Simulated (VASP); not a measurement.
VASP runs on PtTe2 (1T layered) share one base input (PBE GGA, plane waves, VASP's PBE PAW potentials (set 64)) and change the settings named in each case.

File POSCAR:
```
PtTe2
1.0
  2.0150000000  -3.4900820000   0.0000000000
  2.0150000000   3.4900820000   0.0000000000
  0.0000000000   0.0000000000   5.2200000000
Te Pt
2 1
Cart
  2.0150000000   1.1633629934   1.3258800000
  2.0150000000  -1.1633629934   3.8941200000
  0.0000000000   0.0000000000   0.0000000000
```

INCAR:
```
! general
SYSTEM  = PtTe2
PREC    = Accurate
ENCUT   = 400
LREAL   = F
LASPH   = T

! electronic loop
EDIFF   = 1E-6
NELM    = 100
ALGO    = Normal
LMAXMIX = 6

! smearing
ISMEAR  = 1
SIGMA   = 0.1

! functional
GGA     = PE

! ions
ISIF    = 2

! output
LWAVE   = F
LCHARG  = F
```

KPOINTS:
```
Automatic mesh
0
Gamma
8 8 6
0 0 0
```

POTCAR, in this order: Te Pt (PBE.64 set). Program: vasp_std.

| change | E(σ→0) (eV/atom) | −TS (eV) |
|---|---|---|
| base run | -4.5021 | -0.0002 |
| ISMEAR = 0, NELECT = 21.5, SIGMA = 0.05 | -5.9097 | -0.0009 |
| ISMEAR = 0, NELECT = 21.9, SIGMA = 0.05 | -4.7937 | -0.0010 |
| ISMEAR = 0, NELECT = 21.98, SIGMA = 0.05 | -4.5606 | -0.0021 |
| ISMEAR = 0, NELECT = 22.02, SIGMA = 0.05 | -4.4433 | -0.0025 |
| ISMEAR = 0, NELECT = 22.1, SIGMA = 0.05 | -4.2081 | -0.0019 |
| ISMEAR = 0, NELECT = 22.5, SIGMA = 0.05 | -3.0146 | -0.0004 |
 Charged cells carry a uniform compensating background. Their energies depend on the arbitrary zero of the average potential, so the fall in energy as electrons are removed doesn't mean that the charged crystal is more stable. Unless said otherwise, spin-orbit coupling is left out, though it shifts the bands of the heavy elements here.

Left out are runs that ran out of time, are held back, or changed the cell or the kind of run, fixed moments of cells without a moment, rows past the twelfth, gaps on odd meshes, pressures of charged cells and columns that move by less than the noise.

The compound is PtTe2 in the 1T layered structure. The cell was not relaxed at this level. With narrow smearing, −TS hangs on the few mesh points whose bands lie near the Fermi level, so its uneven changes with NELECT may come from the 8 × 8 × 6 mesh and shouldn't be read as a trend in the density of states.
